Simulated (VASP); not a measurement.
These are PBE GGA, VASP's PBE PAW potentials (set 64) (plane waves; VASP 6.6.1) values and carry that method's errors.

VASP ran on this input.

**INCAR**
```
SYSTEM=ErN
PREC=Accurate; ENCUT=520; LREAL=F
LASPH=T; NBANDS=15
EDIFF=1E-6; NELM=100; ALGO=Normal
LMAXMIX=6
ISMEAR=0; SIGMA=0.05
GGA=PE
ISIF=2
LWAVE=F; LCHARG=F
```

### POSCAR
```
ErN
1
    0.0000000000     2.4088000000     2.4088000000
    2.4088000000     0.0000000000     2.4088000000
    2.4088000000     2.4088000000     0.0000000000
Er N
1 1
Direct
  0.0000000000   0.0000000000   0.0000000000
  0.5000000000   0.5000000000   0.5000000000
```

**KPOINTS**
```
Automatic mesh
0
Gamma
9 9 9
0 0 0
```

POTCAR, in this order: Er_3 N (PBE.64 set). Program: vasp_std.

Output of the run:

### OUTCAR
```
 ion  position               nearest neighbor table
   1  0.000  0.000  0.000-   2 2.41   2 2.41   2 2.41   2 2.41   2 2.41   2 2.41
   2  0.500  0.500  0.500-   1 2.41   1 2.41   1 2.41   1 2.41   1 2.41   1 2.41
  LATTYP: Found a face centered cubic cell.
 ALAT       =     4.8176000000
 Subroutine PRICEL returns:
 Original cell was already a primitive cell.
 Subroutine GETGRP returns: Found 48 space group operations
The static configuration has the point symmetry O_h .
The dynamic configuration has the point symmetry O_h .
 Subroutine INISYM returns: Found 48 space group operations
 Subroutine IBZKPT returns following result:
 Found     35 irreducible k-points:

 Following reciprocal coordinates:
            Coordinates               Weight
  0.000000  0.000000  0.000000      1.000000
  0.111111  0.000000  0.000000      8.000000
  0.222222  0.000000  0.000000      8.000000
  0.333333  0.000000  0.000000      8.000000
  0.444444  0.000000  0.000000      8.000000
  0.111111  0.111111  0.000000      6.000000
  0.222222  0.111111  0.000000     24.000000
  0.333333  0.111111  0.000000     24.000000
  0.444444  0.111111  0.000000     24.000000
 -0.444444  0.111111  0.000000     24.000000
 -0.333333  0.111111  0.000000     24.000000
 -0.222222  0.111111  0.000000     24.000000
 -0.111111  0.111111  0.000000     12.000000
  0.222222  0.222222  0.000000      6.000000
  0.333333  0.222222  0.000000     24.000000
  0.444444  0.222222  0.000000     24.000000
 -0.444444  0.222222  0.000000     24.000000
 -0.333333  0.222222  0.000000     24.000000
 -0.222222  0.222222  0.000000     12.000000
  0.333333  0.333333  0.000000      6.000000
  0.444444  0.333333  0.000000     24.000000
 -0.444444  0.333333  0.000000     24.000000
 -0.333333  0.333333  0.000000     12.000000
  0.444444  0.444444  0.000000      6.000000
 -0.444444  0.444444  0.000000     12.000000
  0.333333  0.222222  0.111111     24.000000
  0.444444  0.222222  0.111111     48.000000
 -0.444444  0.222222  0.111111     48.000000
  0.444444  0.333333  0.111111     24.000000
 -0.444444  0.333333  0.111111     48.000000
 -0.333333  0.333333  0.111111     48.000000
 -0.222222  0.333333  0.111111     24.000000
 -0.444444  0.444444  0.111111     24.000000
 -0.333333  0.444444  0.111111     24.000000
 -0.333333  0.444444  0.222222     24.000000
   k-points           NKPTS =     35   k-points in BZ     NKDIM =     35   number of bands    NBANDS=     15
   number of dos      NEDOS =    301   number of ions     NIONS =      2
   total plane-waves  NPLWV =  21952
   dimension x,y,z NGX =    28 NGY =   28 NGZ =   28
   dimension x,y,z NGXF=    56 NGYF=   56 NGZF=   56
   ions per type =               1   1
   PREC   = accura    normal or accurate (medium, high low for compatibility)
   ISTART =      0    job   : 0-new  1-cont  2-samecut
   ICHARG =      2    charge: 1-file 2-atom 10-const
   ISPIN  =      1    spin polarized calculation?
   LNONCOLLINEAR =      F non collinear calculations
   LSORBIT =      F    spin-orbit coupling
   INIWAV =      1    electr: 0-lowe 1-rand  2-diag
   ENCUT  =  520.0 eV  38.22 Ry    6.18 a.u.   6.33  6.33  6.33*2*pi/ulx,y,z
   NELM   =    100;   NELMIN=  2; NELMDL= -5     # of ELM steps
   EDIFF  = 0.1E-05   stopping-criterion for ELM
   LREAL  =      F    real-space projection
   NLSPLINE    = F    spline interpolate recip. space projectors
   LMAXMIX     =    6 max onsite mixed and CHGCAR
   VOSKOWN=      0    Vosko Wilk Nusair interpolation
   EDIFFG = 0.1E-04   stopping-criterion for IOM
   NSW    =      0    number of steps for IOM
   NBLOCK =      1;   KBLOCK =      1    inner block; outer block
   IBRION =     -1    ionic relax: 0-MD 1-quasi-New 2-CG
...
```

File OSZICAR:
```
       N       E                     dE             d eps       ncg     rms          rms(c)
DAV:   1     0.425990331555E+02    0.42599E+02   -0.63489E+03  1514   0.979E+02
DAV:   2    -0.164981369298E+02   -0.59097E+02   -0.54451E+02  1736   0.338E+02
DAV:   3    -0.186574464389E+02   -0.21593E+01   -0.21515E+01  1393   0.503E+01
DAV:   4    -0.186639361832E+02   -0.64897E-02   -0.64844E-02  1479   0.203E+00
DAV:   5    -0.186640806516E+02   -0.14447E-03   -0.14446E-03  1386   0.307E-01    0.283E+01
DAV:   6    -0.165129356002E+02    0.21511E+01   -0.10063E+01  1716   0.259E+01    0.249E+01
DAV:   7    -0.163959573715E+02    0.11698E+00   -0.65629E-01  1610   0.665E+00    0.164E+01
DAV:   8    -0.163982287175E+02   -0.22713E-02   -0.71665E-02  1659   0.347E+00    0.354E+00
DAV:   9    -0.163966399472E+02    0.15888E-02   -0.20094E-03  1631   0.725E-01    0.305E-01
DAV:  10    -0.163967556394E+02   -0.11569E-03   -0.39481E-04  1652   0.156E-01    0.849E-02
DAV:  11    -0.163967505436E+02    0.50957E-05   -0.14867E-05  1536   0.332E-02    0.206E-02
DAV:  12    -0.163967509331E+02   -0.38946E-06   -0.34457E-06  1645   0.235E-02
   1 F= -.16396751E+02 E0= -.16396734E+02  d E =-.329976E-04
```

### OUTCAR
```
------------------------ aborting loop because EDIFF is reached ----------------------------------------
  FORCE on cell =-STRESS in cart. coord.  units (eV):
  Direction    XX          YY          ZZ          XY          YZ          ZX
  --------------------------------------------------------------------------------------
  Total        0.5102652      0.5102652      0.5102652     -0.0000000      0.0000000      0.0000000
  in kB       29.2465261     29.2465261     29.2465261     -0.0000000      0.0000000      0.0000000
  external PRESSURE =      29.2465261 kB  Pullay stress =       0.0000000 kB
  volume of cell :       27.95
      direct lattice vectors                 reciprocal lattice vectors
     0.000000000  2.408800000  2.408800000    -0.207572235  0.207572235  0.207572235
     2.408800000  0.000000000  2.408800000     0.207572235 -0.207572235  0.207572235
     2.408800000  2.408800000  0.000000000     0.207572235  0.207572235 -0.207572235
  FREE ENERGIE OF THE ION-ELECTRON SYSTEM (eV)
  ---------------------------------------------------
  free  energy   TOTEN  =       -16.3967509331 eV

  energy  without entropy=      -16.3967179354  energy(sigma->0) =      -16.39673443
```
(Selected blocks of OUTCAR.)

The 4f electrons are frozen in the core of the lanthanide potential, so 4f levels, which can set the real gap, and their magnetism are missing.

The structure comes from a computed database's ErN entry (Fm-3m); how it stands against other phases isn't given here. The cell was not relaxed at this level. The run is one of a series of settings (NBANDS = 15 against the base run), some of them coarse on purpose.
